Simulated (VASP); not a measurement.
These are PBE GGA, VASP's PBE PAW potentials (set 64) (plane waves; VASP 6.6.1) values and carry that method's errors.

Input for VASP

### POSCAR
```
Li3N
1
    1.8250000000    -3.1609930000     0.0000000000
    1.8250000000     3.1609930000     0.0000000000
    0.0000000000     0.0000000000     3.8700000000
Li N
3 1
Direct
  0.3583008052   0.7074526194   0.0000000000
  0.6666670000   0.3333330000   0.0000000000
  0.0000000000   0.0000000000   0.5000000000
  0.0000000000   0.0000000000   0.0000000000
```

**KPOINTS**
```
Automatic mesh
0
Gamma
5 5 5
0 0 0
```

INCAR:
```
SYSTEM=Li3N
PREC=Accurate; ENCUT=520; LREAL=.False.
LASPH=.True.
EDIFF=1E-6; NELM=100; ALGO=Normal
ISMEAR=0; SIGMA=0.05
GGA=PE
IBRION=2; NSW=40; ISIF=2
EDIFFG=-0.01
LWAVE=.False.; LCHARG=.False.
```

POTCAR, in this order: Li_sv N (PBE.64 set). Program: vasp_std.

Task: What does the run give for the energy per atom (σ→0)?

Result: 
```
Quantity                        Value
---------------------  --------------
energy per atom (σ→0)  -3.906 eV/atom
```

**OSZICAR**
```
...
DAV:   4    -0.156252011337E+02    0.97570E-06   -0.67945E-06  1049   0.246E-02
   8 F= -.15625201E+02 E0= -.15625201E+02  d E =-.304551E-03
       N       E                     dE             d eps       ncg     rms          rms(c)
DAV:   1    -0.156252056133E+02   -0.35039E-05   -0.66146E-02   858   0.289E+00    0.967E-03
DAV:   2    -0.156252619359E+02   -0.56323E-04   -0.57269E-04   941   0.260E-01    0.573E-03
DAV:   3    -0.156252639370E+02   -0.20011E-05   -0.27608E-05  1427   0.473E-02    0.371E-03
DAV:   4    -0.156252637819E+02    0.15515E-06   -0.12684E-06   775   0.112E-02
   9 F= -.15625264E+02 E0= -.15625264E+02  d E =-.626482E-04
```

The compound is Li3N in the alpha structure. This run relaxes the ions in a fixed cell. Symmetry was kept, so distortions that lower it aren't found.
